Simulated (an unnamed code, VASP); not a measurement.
## Cross-check of TaN (TaN strained to the junction's net) between VASP and the unnamed code

Aim: how closely do two programs agree when they are given the same cell, functional and k mesh? The cell is generated by rule, not measured, and may not be a known phase. The structure shown is the end of the unnamed-code relaxation below.

Main program and level: unnamed code; plane waves, with VASP 6.6.1 beside it; PBE.

### 1. The structure

The structure is trigonal, space group R-3m (No. 166). The conventional cell has a = 3.129 Å, b = 3.129 Å, c = 7.626 Å, α = 90.00°, β = 90.00°, γ = 120.00°. Nearest to Ta lie 6 N at 2.21 Å. Nearest to N lie 6 Ta at 2.21 Å. Farther neighbours and most contacts between anions are not listed.

### 2. The unnamed code: relaxation, PBE

The unnamed code runs on its default PAW (the set named soft_2) files.

This run makes the geometry at which the two programs are then compared.

input.yaml

```yaml
crystal:
  lattice:
    - [3.129, 0.0, 0.0]
    - [-1.5645, 2.7097934884, 0.0]
    - [0.0, 0.0, 7.6495123845]
  atoms:
    - { symbol: Ta, position: [0.0, 0.0, 0.0] }
    - { symbol: "N", position: [0.3333333333, 0.6666666667, 0.1666666667] }
    - { symbol: Ta, position: [0.6666666667, 0.3333333333, 0.3333333333] }
    - { symbol: "N", position: [0.0, 0.0, 0.5] }
    - { symbol: Ta, position: [0.3333333333, 0.6666666667, 0.6666666667] }
    - { symbol: "N", position: [0.6666666667, 0.3333333333, 0.8333333333] }
kpoints:
  mp_grid: { grid: [12, 12, 4] }
scf:
  occupations: { method: fermi_dirac, width: 0.1 }
  max_iter: 150
hamiltonian:
  xc: pbe
relax:
  f_tol: 0.01
  max_steps: 40
  cell: { fix: [a, b, angles] }
```

On the command line:

```sh
> dft run input.yaml --threads 4 --pin off --max-ram 10240MiB --backend cpu --events-out ev --progress --plain --runs-dir out
```

Numbers of over 12 decimals in the logs are rounded to 6 here.

What it wrote:

```text
Engine: dft, aarch64-unknown-linux-gnu
Pseudopotentials: kind: paw
Pseudopotential: Ta, paw, valence charge 13, recommended cutoff 420 eV (normal), Ta.paw
Pseudopotential: N, paw, valence charge 5, recommended cutoff 420 eV (normal), N.paw
Functional definition: PBE
  parameter kappa = 0.804
  parameter beta = 0.066725
  exchange = pbe_x(kappa = kappa, mu = beta*pi^2/3)
  correlation = pbe_c(beta = beta)
Crystal: 6 atoms, lattice volume = 64.860 Å³
Basis set: ecut = 420 eV, 1249 PW (Γ), exchange–correlation on 48×48×108 points (8 copies of the dense FFT grid, shifted against one another)
Bands: 33, of which v1, the nominal top of the filled ones, is band 27 counted from 1 (26 counted from 0)
Symmetry: 36 space group operations
Space group: R-3m (ITA 166), of the structure as read, at distance tolerance 4.0e-5 Å
k-points: 69 of 576
Non-local potential: Ta, projectors of the file, l = 0: 3, l = 1: 2, l = 2: 2, l = 3: 1
Non-local potential: N, projectors of the file, l = 0: 2, l = 1: 2, l = 2: 1
PAW form: soft (Blöchl's): semilocal exchange-correlation on the pseudo side does not see the compensation charge
PAW one-centre angular grid: Ta, 590 points (default); XC on 64 Gauss nodes
PAW one-centre angular grid: N, 110 points (default); XC on 64 Gauss nodes
Initial density: superposition of atomic densities (neutral atoms: chi_scale 0, normalization atom), corrected by the library's trained network
Initial wavefunctions: pseudopotential atomic-orbital guess
Functional: x = pbe(κ = 0.804, μ = 0.219515), c = pbe(β = 0.066725)
SCF iter   1: F=—  HF=-30953.796449 eV  |F-HF|=—  |Δ(HF+E_count)|=         —  Δρ=1.75e-3  dr2=9.26e-4  ethr=1.77e-3  ⟨swp⟩=5.5  Hψ=20035  notcnv=0  defer=12
automatic band count: the SCF goes on with 39 bands, as 33 were too few: the levels above may hold too much charge
preconditioner: auto → Kerker (q_TF=auto, 2.646 Å⁻¹)  [metal: Δε(μ)=0.027 eV  Ē_g=10.854 eV  σ=0.100 eV  W_gap=0.07  n_scr=24 (ndim 8)  ℏωp=25.3 eV  f_vac=0.000  D(μ)=2.42/eV (n_scr^D=24)]
SCF iter   2: F=—  HF=-30953.796366 eV  |F-HF|=—  |Δ(HF+E_count)|=   8.36e-5  Δρ=9.60e-4  dr2=2.13e-4  ethr=1.71e-6  ⟨swp⟩=2.0  Hψ=5118  notcnv=0  defer=11
SCF iter   3: F=—  HF=-30953.796727 eV  |F-HF|=—  |Δ(HF+E_count)|=   3.62e-4  Δρ=1.81e-4  dr2=1.59e-5  ethr=3.95e-7  ⟨swp⟩=2.0  Hψ=3430  notcnv=0  defer=11
SCF iter   4: F=—  HF=-30953.796766 eV  |F-HF|=—  |Δ(HF+E_count)|=   3.86e-5  Δρ=5.37e-5  dr2=1.19e-6  ethr=2.94e-8  ⟨swp⟩=2.1  Hψ=3412  notcnv=0  defer=11
iter 5 did not close the SCF: its close was put off for the readings that it lacked (scf_convergence_deferred on its scf_iter line)
SCF iter   5: F=-30953.796766 eV  HF=-30953.796766 eV  |F-HF|=8.20e-9  |Δ(HF+E_count)|=   2.49e-7  Δρ=6.65e-6  dr2=1.47e-8  ethr=2.20e-9  ⟨swp⟩=2.9  Hψ=4723  notcnv=0  defer=11
SCF iter   6: F=-30953.796766 eV  HF=-30953.796766 eV  |F-HF|=1.82e-10  |Δ(HF+E_count)|=   1.06e-8  Δρ=1.04e-6  dr2=2.61e-10  ethr=2.72e-11  ⟨swp⟩=2.0  Hψ=7773  notcnv=0
SCF 1 converged in 6 iterations: F = -30953.796766 eV  dr2 = 2.61e-10
  greatest PAW one-centre occupation: 0.999 electrons in one spin orbital (limit 2), on the Ta atom at site 4 (counted from 0), in its partial waves of l = 0
relax step   1: F+E_penalty+E_count = -30953.79676613 eV  Δ(F+E_penalty+E_count) = +0.000e0 eV  max|allowed force component| = 2.173e-27 eV/Å  Δτ_max = 0.0000 Å  P = -1.054 GPa  Ω = 64.860 Å³  fix = [a, b, alpha, beta, gamma]  reactions: a -0.905, b -0.905 GPa  (6 SCF iters, dr2 threshold 1.00e-7 eV, accepted)
[...]
relax step   2: F+E_penalty+E_count = -30953.79837402 eV  Δ(F+E_penalty+E_count) = -1.608e-3 eV  max|allowed force component| = 2.228e-26 eV/Å  Δτ_max = 0.0000 Å  P = +0.427 GPa  Ω = 64.571 Å³  energy of the carried Pulay correction = +8.997e-4 eV  fix = [a, b, alpha, beta, gamma]  reactions: a +0.351, b +0.351 GPa  (6 SCF iters, dr2 threshold 6.00e-7 eV, accepted)
[...]
relax step   3: F+E_penalty+E_count = -30953.79825828 eV  Δ(F+E_penalty+E_count) = +1.157e-4 eV  max|allowed force component| = 1.846e-27 eV/Å  Δτ_max = 0.0000 Å  P = -0.021 GPa  Ω = 64.657 Å³  energy of the carried Pulay correction = +6.298e-4 eV  fix = [a, b, alpha, beta, gamma]  reactions: a -0.028, b -0.028 GPa  (6 SCF iters, dr2 threshold 6.00e-7 eV, accepted)
[...]
relax step   4: F+E_penalty+E_count = -30953.79773413 eV  Δ(F+E_penalty+E_count) = +5.242e-4 eV  max|allowed force component| = 3.274e-28 eV/Å  Δτ_max = 0.0000 Å  P = -0.035 GPa  Ω = 64.657 Å³  fix = [a, b, alpha, beta, gamma]  reactions: a -0.036, b -0.036 GPa  stress off target by 3.43e-2 GPa on what of the cell is left free  SCF on the basis re-selected at this cell (its energy is not comparable with the rows above)  (8 SCF iters)
basis re-selected at this cell: Δ(F+E_penalty+E_count) = +5.242e-4 eV, ΔP = -0.014 GPa vs the last step (what re-selecting the basis moved, of the pressure what is left beyond the Pulay correction that the steps carried, after the strain that the cell walked since its last selection, with what the two solves' SCF thresholds leave and, on support functions, any second-order correction that the steps lacked; it is no m [...]
SCF converged after 8 iterations
Free energy (F): -30953.797734 eV
Harris-Foulkes:  -30953.797734 eV  (|F-HF|=2.18e-11)
Internal energy: -30953.717736 eV  (E = F + TS)
E sigma→0 (E₀):  -30953.757735 eV
Entropy (-TS):   -0.079998 eV (-13.333 meV/atom)
Fermi energy:    21.384288 eV
--- Per-component energies (eV) ---
  E_band       = -147.769983
  E_kinetic    = 1501.204813
  E_local      = -1777.032806  (includes V_loc(G=0)·N_el)
  E_nonlocal   = 179.449495
  E_hartree    = 596.802700
  E_xc         = -839.853973
  E_vxc        = -847.246487  (∫ρ·V_xc dr)
  E_paw        = -25572.666644  (= ΣΔE_a)
  E_vpaw       = -397.750866  (= ΣTr[D̂ρ^β])
  E_aug_tail   = 0.000468  (compensation charges beyond the density's cutoff)
  E_ewald      = -5041.621790
  E_smearing   = -0.079998  (= −TS)
  E_closure    = 0.000000  (closes the sum)
  Σ components = -30953.797734   (vs F -30953.797734, Δ=0.00e0)
--- Forces (eV/Å), atoms counted from 1 ---
  atom   1  Ta    -0.00000000     0.00000000     0.00000000
  atom   2  N      0.00000000    -0.00000000     0.00000000
  atom   3  Ta    -0.00000000    -0.00000000     0.00000000
  atom   4  N      0.00000000    -0.00000000     0.00000000
  atom   5  Ta     0.00000000     0.00000000    -0.00000000
  atom   6  N      0.00000000     0.00000000     0.00000000
  max |Σ_I F_I| component: 1.90e-28 eV/Å
--- Stress (GPa, compression-positive) ---
       -0.035648       0.000000       0.000000
        0.000000      -0.035648      -0.000000
        0.000000      -0.000000      -0.034343
  P = ⅓ Tr σ = -0.0352 GPa (-0.352 kbar)
--- Relaxed structure (3 steps of the walk, 3 accepted, 1 SCFs on fresh bases) ---
  F+E_penalty+E_count = -30953.79773413 eV   max|allowed force component| = 3.274e-28 eV/Å   (the final SCF, on the basis selected at the relaxed cell)
  cell:  # Å, volume = 64.6575 Å³
    - [3.129000, 0, 0]
    - [-1.564500, 2.709793, 0]
    - [0, 0, 7.625649]
  atoms:
    - { symbol: Ta, position: [0, 0, 0] }
    - { symbol: N, position: [0.333333, 0.666667, 0.166667] }
    - { symbol: Ta, position: [0.666667, 0.333333, 0.333333] }
    - { symbol: N, position: [0, 0, 0.5] }
    - { symbol: Ta, position: [0.333333, 0.666667, 0.666667] }
    - { symbol: N, position: [0.666667, 0.333333, 0.833333] }
```

Wall time 7 s (4 threads of Arm Neoverse V2, shared host); peak memory 0.47 GiB.

### 3. VASP: single point, PBE

The same cell, functional, mesh and smearing now go to VASP, with its own data sets.

Lines of VASP's logs that name or quote its potential files are left out.

INCAR

```
SYSTEM = TaN
PREC = Accurate
ENCUT = 600
EDIFF = 1E-06
NELM = 120
ISMEAR = -1
SIGMA = 0.1
LREAL = .FALSE.
ALGO = Normal
GGA = PE
NBANDS = 30
LASPH = .TRUE.
LORBIT = 11
LWAVE = .FALSE.
LCHARG = .FALSE.
ISIF = 2
GGA_COMPAT = .FALSE.
KPAR = 2
```

POSCAR

```
TaN
1.0
    3.1290000000      0.0000000000      0.0000000000
   -1.5645000000      2.7097934884      0.0000000000
    0.0000000000      0.0000000000      7.6256494921
Ta N
3 3
Direct
    0.0000000000      0.0000000000      0.0000000000
    0.6666666667      0.3333333333      0.3333333333
    0.3333333333      0.6666666667      0.6666666667
    0.3333333333      0.6666666667      0.1666666667
    0.0000000000      0.0000000000      0.5000000000
    0.6666666667      0.3333333333      0.8333333333
```

KPOINTS

```
Automatic mesh
0
Gamma
12 12 4
0 0 0
```

PAW data sets: Ta_pv and N (PBE family, release 64).

On the command line:

```sh
> mpirun -np 2 vasp_std
```

What it wrote:

```text
[banner, memory and clock lines left out]
running    2 mpi-ranks, on    1 nodes
 distrk:  each k-point on    1 cores,    2 groups
 distr:  one band on    1 cores,    1 groups

 POSCAR found type information on POSCAR TaN
 POSCAR found :  2 types and       6 ions
 LDA part: xc-table for (Slater+PW92), standard interpolation
 POSCAR, INCAR and KPOINTS ok, starting setup
 FFT: planning ... GRIDC
 FFT: planning ... GRID_SOFT
 FFT: planning ... GRID
 WAVECAR not read
 entering main loop
       N       E                     dE             d eps       ncg     rms          rms(c)
DAV:   1     0.479246108083E+03    0.47925E+03   -0.28721E+04  4140   0.188E+03
DAV:   2    -0.419641293769E+02   -0.52121E+03   -0.50420E+03  4672   0.520E+02
DAV:   3    -0.737240715892E+02   -0.31760E+02   -0.30911E+02  5176   0.121E+02
DAV:   4    -0.745979557420E+02   -0.87388E+00   -0.85075E+00  5412   0.173E+01
DAV:   5    -0.746198449640E+02   -0.21889E-01   -0.21652E-01  5318   0.197E+00    0.405E+01
DAV:   6    -0.657985536940E+02    0.88213E+01   -0.52529E+01  5230   0.406E+01    0.180E+01
DAV:   7    -0.655929948589E+02    0.20556E+00   -0.25212E+00  4968   0.893E+00    0.925E+00
DAV:   8    -0.655440434395E+02    0.48951E-01   -0.26742E-01  4950   0.350E+00    0.803E-01
DAV:   9    -0.655324202319E+02    0.11623E-01   -0.62295E-02  5122   0.118E+00    0.220E-01
DAV:  10    -0.655325429171E+02   -0.12269E-03   -0.52522E-03  5242   0.533E-01    0.110E-01
DAV:  11    -0.655322840259E+02    0.25889E-03   -0.89700E-04  5206   0.172E-01    0.258E-02
DAV:  12    -0.655322807494E+02    0.32765E-05   -0.12070E-04  5476   0.598E-02    0.595E-03
DAV:  13    -0.655322803102E+02    0.43919E-06   -0.40728E-06  4424   0.115E-02
   1 F= -.65532280E+02 E0= -.65492204E+02  d E =-.801534E-01
```

OUTCAR, selected parts (step 3):

```text
ion  position               nearest neighbor table
   1  0.000  0.000  0.000-   4 2.21   6 2.21   4 2.21   6 2.21   6 2.21   4 2.21   2 3.12   3 3.12
                             3 3.12   2 3.12   3 3.12   2 3.12
   2  0.667  0.333  0.333-   4 2.21   4 2.21   5 2.21   4 2.21   5 2.21   5 2.21   1 3.12   1 3.12
                             1 3.12   3 3.12   3 3.12   3 3.12
   3  0.333  0.667  0.667-   6 2.21   6 2.21   5 2.21   6 2.21   5 2.21   5 2.21   1 3.12   1 3.12
                             1 3.12   2 3.12   2 3.12   2 3.12
   4  0.333  0.667  0.167-   2 2.21   2 2.21   1 2.21   2 2.21   1 2.21   1 2.21
   5  0.000  0.000  0.500-   2 2.21   3 2.21   3 2.21   2 2.21   2 2.21   3 2.21
   6  0.667  0.333  0.833-   3 2.21   3 2.21   1 2.21   3 2.21   1 2.21   1 2.21

  LATTYP: Found a hexagonal cell.
 ALAT       =     3.1290000000
 C/A-ratio  =     2.4370883644

 Subroutine GETGRP returns: Found 12 space group operations
 (whereof 12 operations were pure point group operations)

The static configuration has the point symmetry D_3d.

 Found     69 irreducible k-points:

   k-points           NKPTS =     69   k-points in BZ     NKDIM =     69   number of bands    NBANDS=     30

   dimension x,y,z NGX =    28 NGY =   28 NGZ =   64
   dimension x,y,z NGXF=    56 NGYF=   56 NGZF=  128

   ENCUT  =  600.0 eV  44.10 Ry    6.64 a.u.   6.25  6.25 15.23*2*pi/ulx,y,z

   NELECT =      48.0000    total number of electrons

 k-points in reciprocal lattice and weights: Automatic mesh
   0.00000000  0.00000000  0.00000000       0.002
   0.08333333  0.00000000  0.00000000       0.010
   0.16666667  0.00000000  0.00000000       0.010
   0.25000000  0.00000000  0.00000000       0.010
   0.33333333  0.00000000  0.00000000       0.010
   0.41666667  0.00000000  0.00000000       0.010
   0.50000000  0.00000000  0.00000000       0.005
   0.08333333  0.08333333  0.00000000       0.010
   0.16666667  0.08333333  0.00000000       0.021
[...]
0.33333333  0.25000000  0.50000000       0.021
   0.33333333  0.33333333  0.50000000       0.003

 average (electrostatic) potential at core
       1 -35.0144       2 -35.0144       3 -35.0144       4 -61.3771       5 -61.3771
       6 -61.3771

 E-fermi :   9.3822

 k-point     1 :       0.0000    0.0000    0.0000
  band No.  band energies     occupation
    ...
     24       7.3766      2.00000
     25       9.4426      0.70677
     26       9.4426      0.70677
     27       9.4549      0.65153
     28       9.4549      0.65152
     29      10.0010      0.00410
     30      10.0010      0.00410

 k-point     2 :       0.0833    0.0000    0.0000
  band No.  band energies     occupation
    ...
     22       7.3634      2.00000
     23       7.6737      2.00000
     24       7.7395      2.00000
     25       8.5400      1.99956
     26       9.2023      1.71601
     27       9.5917      0.21919
     28       9.7996      0.03032
     29      10.1783      0.00070
     30      10.6038      0.00001

 k-point     3 :       0.1667    0.0000    0.0000
  band No.  band energies     occupation
    ...
     22       7.3957      2.00000
     23       7.4220      2.00000
     24       8.4282      1.99986
     25       8.4509      1.99982
     26       9.4588      0.63473
     27       9.5014      0.46578
     28      10.6865      0.00000
     29      11.3184      0.00000
     30      11.3843      0.00000

  Total        0.2564618      0.2564618      0.2565860      0.0000000      0.0000000      0.0000000
  in kB        6.3549868      6.3549868      6.3580637      0.0000000      0.0000000      0.0000000
  external PRESSURE =       6.3560124 kB  Pullay stress =       0.0000000 kB

  energy-cutoff  :      600.00
  volume of cell :       64.66
      direct lattice vectors                 reciprocal lattice vectors
     3.129000000  0.000000000  0.000000000     0.319590924  0.184515906  0.000000000
    -1.564500000  2.709793488  0.000000000     0.000000000  0.369031812  0.000000000
     0.000000000  0.000000000  7.625649492     0.000000000  0.000000000  0.131136371

 POSITION                                       TOTAL-FORCE (eV/Angst)
 -----------------------------------------------------------------------------------
      0.00000      0.00000      0.00000        -0.000000     -0.000000     -0.000000
      1.56450      0.90326      2.54188        -0.000000      0.000000      0.000000
     -0.00000      1.80653      5.08377        -0.000000     -0.000000     -0.000000
     -0.00000      1.80653      1.27094        -0.000000     -0.000000     -0.000000
      0.00000      0.00000      3.81282         0.000000     -0.000000     -0.000000
      1.56450      0.90326      6.35471         0.000000     -0.000000     -0.000000
 -----------------------------------------------------------------------------------
    total drift:                               -0.000000      0.000000      0.000000

  FREE ENERGIE OF THE ION-ELECTRON SYSTEM (eV)
  ---------------------------------------------------
  free  energy   TOTEN  =       -65.5322803102 eV

  energy  without entropy=      -65.4521268989  energy(sigma->0) =      -65.49220360

 total charge
# of ion       s       p       d       tot
------------------------------------------
    1        0.270   6.214   2.430   8.914
    2        0.270   6.214   2.430   8.914
    3        0.270   6.214   2.430   8.914
    4        1.226   2.522   0.000   3.748
    5        1.226   2.522   0.000   3.748
    6        1.226   2.522   0.000   3.748
--------------------------------------------------
tot          4.487  26.208   7.290  37.985

[... 3 further parts left out ...]
```

The run ends at a pressure of 0.64 GPa.

### 4. Differences

Known differences besides the potentials themselves: the data sets hold 54 valence electrons in the unnamed code (on its default PAW (the set named soft_2) files) and 48 in VASP; the cutoff is 420 eV in the unnamed code and 600 eV in VASP; the unnamed code's pressure holds a Pulay correction, VASP's none. Total energies have different zeros and are not compared.

The two programs side by side:

```csv
quantity,unnamed code,VASP,difference
pressure (GPa),-0.04,0.64,-0.67
```

### 5. What came out

```
difference in pressure (single point, PBE) : -0.67 GPa
```

In words: The difference in pressure is -0.67 GPa (single point, PBE), within the 1 GPa picked in this series as the mark of a large difference. The data sets hold unlike numbers of valence electrons (54 in the unnamed code and 48 in VASP), so part of the differences may come from the potentials. How closely two codes agree says nothing of how well the functional describes the real material.

[Lines on the potential files, build, host, timing and source positions are cut from VASP's logs without a mark.]

[Logs are printed without paths, hosts, clocks, repeated set-up lines and the standing remarks that a program may print on its own settings, such as how far it seeks lower states.]

[Hosts, paths, dates, database ids (printed as entryN), source tags and the programs' standing remarks are cut or masked in the printed files.]

[VASP runs that did not converge can be left out without a line of their own.]
